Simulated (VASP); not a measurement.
```yaml
crystal:
  lattice:
    - [0.00000, 2.87431, 2.87431]
    - [2.87431, 0.00000, 2.87431]
    - [2.87431, 2.87431, 0.00000]
  atoms:
    - { symbol: Ge, position: [0.00000, 0.00000, 0.00000] }
    - { symbol: Ge, position: [0.24565, 0.25435, 0.25435] }
```

The numbers are results of PBE GGA, VASP's PBE PAW potentials (set 64) (plane waves; VASP), not measurements. Numerical set-up: 480 eV cut-off, 10×10×10 Γ-centred mesh, first-order Methfessel-Paxton smearing of 0.10 eV, potentials Ge_d.

Which forces act on the atoms, in eV/Å?

```csv
atom,Fx,Fy,Fz
Ge1,0.255,0.000,0.000
Ge2,-0.255,0.000,0.000
```

Give the stress tensor in GPa (positive for a compressed cell).

```
 0.21   0.00   0.00
 0.00   0.25  -0.64
 0.00  -0.64   0.25
```
The pressure is its mean diagonal, 0.24 GPa.

The compound is Ge in the diamond structure. This cell was strained or had an atom moved on purpose.
